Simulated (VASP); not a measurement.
# Cu3Sb (Fm-3m) in VASP: single point with PBEsol

Aim: the single point of Cu3Sb with PBEsol.

Everything below comes from runs of VASP 6.6.1. Logs are shortened: lines on timing, memory, paths and dates and some standing lists are left out, and cuts for length are marked.

**1. The cell of the first run**

Symmetry: Fm-3m, No. 225, cubic system. The conventional cell has a = 6.133 Å, b = 6.133 Å, c = 6.133 Å, α = 90.00°, β = 90.00°, γ = 90.00°. Cu (site symmetry m-3m) has 8 Cu at 2.66 Å and 6 Sb at 3.07 Å within 3.5 Å. Cu (site symmetry -43m) has 10 Cu at 2.66 to 3.07 Å and 4 Sb at 2.66 Å within 3.5 Å. Within 3.5 Å of Sb (site symmetry m-3m) lie 14 Cu at 2.66 to 3.07 Å.

**2. Single point, PBEsol**

File POSCAR:

```
Cu3Sb
1.0
    0.0000000000      3.0667286004      3.0667286004
    3.0667286004      0.0000000000      3.0667286004
    3.0667286004      3.0667286004      0.0000000000
Cu Sb
3 1
Direct
    0.5000000000      0.5000000000      0.5000000000
    0.2500000000      0.2500000000      0.2500000000
    0.7500000000      0.7500000000      0.7500000000
    0.0000000000      0.0000000000      0.0000000000
```

File INCAR.step1:

```
SYSTEM = Cu3Sb
PREC = Accurate
ENCUT = 520
EDIFF = 1E-6
ISMEAR = -1
SIGMA = 0.05
LREAL = .False.
LASPH = .True.
NELM = 120
ALGO = Normal
ISIF = 2
LWAVE = .False.
LCHARG = .True.
LMAXMIX = 4
GGA = PS
NBANDS = 27
GGA_COMPAT = .False.
NEDOS = 2001
LORBIT = 11
```

File KPOINTS.step1:

```
Automatic mesh
0
Gamma
  10 10 10
  0 0 0
```

File INCAR.step2:

```
SYSTEM = Cu3Sb
PREC = Accurate
ENCUT = 520
EDIFF = 1E-6
ISMEAR = -5
SIGMA = 0.05
LREAL = .False.
LASPH = .True.
NELM = 120
ALGO = Normal
ISIF = 2
LWAVE = .False.
LCHARG = .False.
LMAXMIX = 4
GGA = PS
LORBIT = 11
NEDOS = 2001
ICHARG = 11
GGA_COMPAT = .False.
```

File KPOINTS.step2:

```
Automatic mesh
0
Gamma
  15 15 15
  0 0 0
```

Potentials or basis: VASP PAW PBE potentials, release 64 (Cu, Sb).

The run is started by

```sh
$ cat potpaw_PBE.64/Cu/POTCAR potpaw_PBE.64/Sb/POTCAR > POTCAR
$ cp INCAR.step1 INCAR
$ cp KPOINTS.step1 KPOINTS
$ mpirun -np 1 vasp_std > vasp.out
$ cp INCAR.step2 INCAR
$ cp KPOINTS.step2 KPOINTS
$ mpirun -np 1 vasp_std > vasp.out
```

OUTCAR:

```text
SYSTEM = Cu3Sb
   PREC = Accurate
   ENCUT = 520
   EDIFF = 1E-6
   ISMEAR = -5
   LREAL = .False.
   LASPH = .True.
   NELM = 120
   ISIF = 2
   GGA = PS
   LORBIT = 11
   ICHARG = 11

 ion  position               nearest neighbor table
   1  0.500  0.500  0.500-   2 2.66   2 2.66   2 2.66   2 2.66   3 2.66   3 2.66   3 2.66   3 2.66
                             4 3.07   4 3.07   4 3.07   4 3.07   4 3.07   4 3.07
   2  0.250  0.250  0.250-   4 2.66   4 2.66   4 2.66   1 2.66   4 2.66   1 2.66   1 2.66   1 2.66

   3  0.750  0.750  0.750-   1 2.66   1 2.66   1 2.66   1 2.66   4 2.66   4 2.66   4 2.66   4 2.66

   4  0.000  0.000  0.000-   3 2.66   3 2.66   3 2.66   2 2.66   3 2.66   2 2.66   2 2.66   2 2.66
                             1 3.07   1 3.07   1 3.07   1 3.07   1 3.07   1 3.07

  LATTYP: Found a face centered cubic cell.
 ALAT       =     6.1334572008

  Lattice vectors:

 A1 = (   0.0000000000,   3.0667286004,   3.0667286004)
 A2 = (   3.0667286004,   0.0000000000,   3.0667286004)
 A3 = (   3.0667286004,   3.0667286004,   0.0000000000)

Analysis of symmetry for initial positions (statically):
=====================================================================
 Subroutine PRICEL returns:
 Original cell was already a primitive cell.

 Routine SETGRP: Setting up the symmetry group for a
 face centered cubic supercell.

 Subroutine GETGRP returns: Found 48 space group operations
 (whereof 48 operations were pure point group operations)
 out of a pool of 48 trial point group operations.

The static configuration has the point symmetry O_h .

Analysis of symmetry for dynamics (positions and initial velocities):
=====================================================================
 Subroutine PRICEL returns:
 Original cell was already a primitive cell.

 Routine SETGRP: Setting up the symmetry group for a
 face centered cubic supercell.

 Subroutine GETGRP returns: Found 48 space group operations
 (whereof 48 operations were pure point group operations)
 out of a pool of 48 trial point group operations.

The dynamic configuration has the point symmetry O_h .

 Subroutine INISYM returns: Found 48 space group operations
 (whereof 48 operations are pure point group operations),
 and found     1 'primitive' translations

----------------------------------------------------------------------------------------

                                     Primitive cell

  volume of cell :      57.6841

[... 97 lines left out ...]
   NSW    =      0    number of steps for IOM
   IBRION =     -1    ionic relax: 0-MD 1-quasi-New 2-CG
   NFREE  =      0    steps in history (QN), initial steepest desc. (CG)
   ISIF   =      2    stress and relaxation
   ISYM   =      2    0-nonsym 1-usesym 2-fastsym
   POTIM  = 0.5000    time-step for ionic-motion
   TEBEG  =    0.0;   TEEND  =   0.0 temperature during run
   PSTRESS=    0.0 pullay stress
   NELECT =      38.0000    total number of electrons
   NUPDOWN=      -1.0000    fix difference up-down
   EMIN   =  10.00;   EMAX   =-10.00  energy-range for DOS
   EFERMI =   0.00;   METHOD = LEGACY
   ISMEAR =    -5;   SIGMA  =   0.05  broadening in eV -4-tet -1-fermi 0-gaus
   EFERMI_NEDOS =   21; number of points for ismear=-14 and -15
   IALGO  =     38    algorithm
   IMIX   =      4    mixing-type and parameters
     AMIX     =   0.40;   BMIX     =  1.00
     AMIX_MAG =   1.60;   BMIX_MAG =  1.00
  volume/ion in A,a.u.               =      14.42        97.32
  Fermi-wavevector in a.u.,A,eV,Ry     =   1.424461  2.691842 27.607450  2.029090
  Thomas-Fermi vector in A             =   2.544950
   LORBIT       =     11    0 simple, 1 ext, 2 COOP (PROOUT), +10 PAW based schemes
   GGA     = PS    functional components
   LHFCALC =     F    Hartree Fock is set to
   AEXX    =    0.0000 exact exchange contribution
   IVDW    =     0    specifies the selected vdW correction
   LEPSILON=     F    determine dielectric tensor
   LRPA    =     F    only Hartree local field effects (RPA)
 non-spin polarized calculation
 Fermi weights with tetrahedron method with Bloechl corrections
  energy-cutoff  :      520.00
  volume of cell :       57.68
 maximum number of plane-waves:      1584

 number of electron      37.9999990 magnetization

 Free energy of the ion-electron system (eV)
  ---------------------------------------------------
  ext. energy  EPLUGINS =         0.00000000
  ---------------------------------------------------
  free energy    TOTEN  =       -16.81092047 eV

  energy without entropy =      -16.81092047  energy(sigma->0) =      -16.81092047

 E-fermi :   9.5695     XC(G=0): -12.2350

 val. band max:        9.7634021448   @ k =   0.2000   0.0000   0.0000
 cond. band min:       9.5636740127   @ k =  -0.4000   0.3333   0.0000
 fundamental gap:     -0.1997281322
 Fermi energy:         9.5694671563

 k-point     1 :       0.0000    0.0000    0.0000
  band No.  band energies     occupation
      1      -3.4361      2.00000
      2       4.2484      2.00000
      3       4.2484      2.00000
      4       4.2484      2.00000
      5       4.8329      2.00000
      6       4.8329      2.00000
[... 613 lines left out ...]
     22      12.4169      0.00000
     23      12.9862      0.00000

 [... further k-points ...]
[... 5 lines left out ...]
  --------------------------------------------------------------------------------------
  -------------------------------------------------------------------------------------
  Total       -0.1395913     -0.1395913     -0.1395913      0.0000000      0.0000000      0.0000000
  in kB       -3.8771535     -3.8771535     -3.8771535      0.0000000      0.0000000      0.0000000
  external PRESSURE =      -3.8771535 kB  Pullay stress =       0.0000000 kB

 VOLUME and BASIS-vectors are now :
 -----------------------------------------------------------------------------
  energy-cutoff  :      520.00
  volume of cell :       57.68
      direct lattice vectors                 reciprocal lattice vectors
     0.000000000  3.066728600  3.066728600    -0.163040186  0.163040186  0.163040186
     3.066728600  0.000000000  3.066728600     0.163040186 -0.163040186  0.163040186
     3.066728600  3.066728600  0.000000000     0.163040186  0.163040186 -0.163040186

 POSITION                                       TOTAL-FORCE (eV/Angst)
 -----------------------------------------------------------------------------------
      3.06673      3.06673      3.06673         0.000000     -0.000000     -0.000000
      1.53336      1.53336      1.53336         0.000000      0.000000      0.000000
      4.60009      4.60009      4.60009        -0.000000     -0.000000     -0.000000
      0.00000      0.00000      0.00000         0.000000     -0.000000     -0.000000
 -----------------------------------------------------------------------------------
    total drift:                               -0.000000     -0.000000      0.000000

  FREE ENERGIE OF THE ION-ELECTRON SYSTEM (eV)
  ---------------------------------------------------
  free  energy   TOTEN  =       -16.8109204673 eV

  energy  without entropy=      -16.8109204673  energy(sigma->0) =      -16.81092047

 total charge

# of ion       s       p       d       tot
------------------------------------------
    1        0.380   0.304   9.231   9.915
    2        0.403   0.366   9.216   9.985
    3        0.403   0.366   9.216   9.985
    4        1.133   1.262   0.080   2.475
--------------------------------------------------
tot          2.319   2.298  27.743  32.360
```

OUTCAR.step1:

```text
SYSTEM = Cu3Sb
   PREC = Accurate
   ENCUT = 520
   EDIFF = 1E-6
   ISMEAR = -1
   LREAL = .False.
   LASPH = .True.
   NELM = 120
   ISIF = 2
[... 954 lines left out ...]
    total drift:                               -0.000000     -0.000000      0.000000

  FREE ENERGIE OF THE ION-ELECTRON SYSTEM (eV)
  ---------------------------------------------------
  free  energy   TOTEN  =       -16.8129905721 eV

  energy  without entropy=      -16.8014053841  energy(sigma->0) =      -16.80719798

 total charge

# of ion       s       p       d       tot
------------------------------------------
    1        0.385   0.304   9.228   9.918
    2        0.405   0.365   9.217   9.987
    3        0.405   0.365   9.217   9.987
    4        1.135   1.254   0.080   2.469
--------------------------------------------------
tot          2.330   2.288  27.743  32.360
```

OSZICAR.step1:

```text
N       E                     dE             d eps       ncg     rms          rms(c)
DAV:   1     0.274649606483E+03    0.27465E+03   -0.16293E+04  2562   0.206E+03
DAV:   2     0.688971255867E+00   -0.27396E+03   -0.26481E+03  2538   0.360E+02
DAV:   3    -0.192820286940E+02   -0.19971E+02   -0.19310E+02  2923   0.136E+02
[... 11 lines left out ...]
DAV:  15    -0.168130526548E+02    0.39703E-02   -0.15882E-02  3111   0.288E+00    0.240E-01
DAV:  16    -0.168134536869E+02   -0.40103E-03   -0.17405E-03  3539   0.655E-01    0.437E-01
DAV:  17    -0.168129861721E+02    0.46751E-03   -0.18822E-03  3119   0.962E-01    0.792E-02
DAV:  18    -0.168129955767E+02   -0.94046E-05   -0.65061E-05  2812   0.811E-02    0.149E-02
DAV:  19    -0.168129912341E+02    0.43426E-05   -0.67311E-06  2973   0.671E-02    0.573E-03
DAV:  20    -0.168129905721E+02    0.66206E-06   -0.65760E-07  1513   0.204E-02
   1 F= -.16812991E+02 E0= -.16807198E+02  d E =-.115852E-01
```

It took 57 s on 1 thread of Intel Xeon 6975P-C (Granite Rapids), shared host; peak memory 0.27 GiB.

What came out:

| Property | Result |
| --- | --- |
| Valence electrons inside the program's atomic spheres | Cu 9.91, 9.98 (each value once); Sb 2.48 |

Levels at points of the mesh, in eV from the Fermi level:
| k point | band 17 | band 18 | band 19 | band 20 | band 21 | band 22 |
| --- | --- | --- | --- | --- | --- | --- |
| (0.00, 0.00, 0.00) | -0.76 | 0.61 | 0.61 | 0.61 | 2.57 | 2.57 |

Caveat: the PAW data sets were made with another functional, which shifts forces and pressure a little; spin-orbit coupling is left out, which moves the levels of the heavy elements; tetrahedron occupations give inexact forces and stress in metals.
